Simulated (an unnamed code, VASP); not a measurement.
# TaAl4: VASP beside the unnamed code

The input INCAR:

```
  ALGO = Fast
  EDIFF = 1E-6
  EDIFFG = -0.04
  ENCUT = 600
  GGA = PE
  IBRION = 2
  ISIF = 3
  ISMEAR = 0
  LASPH = True
  LCHARG = False
  LREAL = False
  LWAVE = False
  NELM = 60
  NSW = 90
  PREC = Accurate
  SIGMA = 0.1
```

KPOINTS

```
k-points
0
Gamma
  4 4 4
```

File POSCAR:

```
TaAl4
1.0
    4.4937391300      0.0000000000      0.0000000000
    0.0000000000      4.4937391300      0.0000000000
    0.0000000000      0.0000000000      4.4937391300
Ta Al
1 4
Direct
    0.5000000000      0.5000000000      0.5000000000
    0.0000000000      0.5000000000      0.5000000000
    0.5000000000      0.0000000000      0.5000000000
    0.5000000000      0.5000000000      0.0000000000
    0.0000000000      0.0000000000      0.0000000000
```

Input for the unnamed code:

```yaml
crystal:
  lattice:
    - [4.49373913, 0.0, 0.0]
    - [0.0, 4.49373913, 0.0]
    - [0.0, 0.0, 4.49373913]
  atoms:
    - { symbol: Ta, position: [0.5, 0.5, 0.5] }
    - { symbol: Al, position: [0.0, 0.5, 0.5] }
    - { symbol: Al, position: [0.5, 0.0, 0.5] }
    - { symbol: Al, position: [0.5, 0.5, 0.0] }
    - { symbol: Al, position: [0.0, 0.0, 0.0] }
basis:
  ecutwfc: 420
kpoints:
  mp_grid: { grid: [4, 4, 4] }
hamiltonian:
  xc: pbe
scf:
  occupations: { method: gaussian, width: 0.1 }
  lower_state_search: "off"
output:
  forces: true
  stress: true
  eigenvalues: true
relax:
  adjacent_minimum: "off"
  f_tol: 0.04
  max_steps: 70
  cell: { stress_tol: 0.4 }
```

Alike in both runs: task relaxation of cell and atoms; functional PBE; k mesh 4 × 4 × 4; occupations gaussian, width 0.1 eV; no spin polarisation.

|  | VASP | unnamed code |
| --- | --- | --- |
| version | VASP 6.6.1 | unnamed code |
| potentials or method | VASP PAW PBE potentials, release 64 (Ta_pv, Al) | scalar-relativistic, plane waves, PAW |
| plane-wave cutoff (eV) | 600 | 420 |
| valence electrons in the cell | 23 | 25 |

|  | VASP | unnamed code | unnamed code less VASP |
| --- | --- | --- | --- |
| gap on the k mesh at the Fermi level, each at its own relaxed structure (eV) | none | none | - |
| relaxed volume (Å³/atom) | 26.19 | 25.83 | -0.363 |
| relaxed cell length with the largest relative difference (Å) | 5.078 | 5.055 | -0.0236 |
| energy change over the relaxation (meV/atom) | -548 | -547 | +1.1 |

A gap of «none» marks a metal or a gap that the smearing closes. The two sets of potentials don't hold the same shells in valence.

Caveats: the volume moved by over 15 % (VASP). The runs have no spin-orbit coupling, so splittings on Ta are missing.

How long it took:

- unnamed code: 8.5 s of wall time on 1 thread of an Intel Xeon at 2.7 GHz, started by `dft run input.yaml --threads 1 --pin off --max-ram 2560MiB --backend cpu --events-out ev --progress --plain --runs-dir out`.

Each time is that of a single run on a shared host, so it is rough. The unnamed code's time covers its whole relaxation, of 6 steps. The unnamed code was a development build.
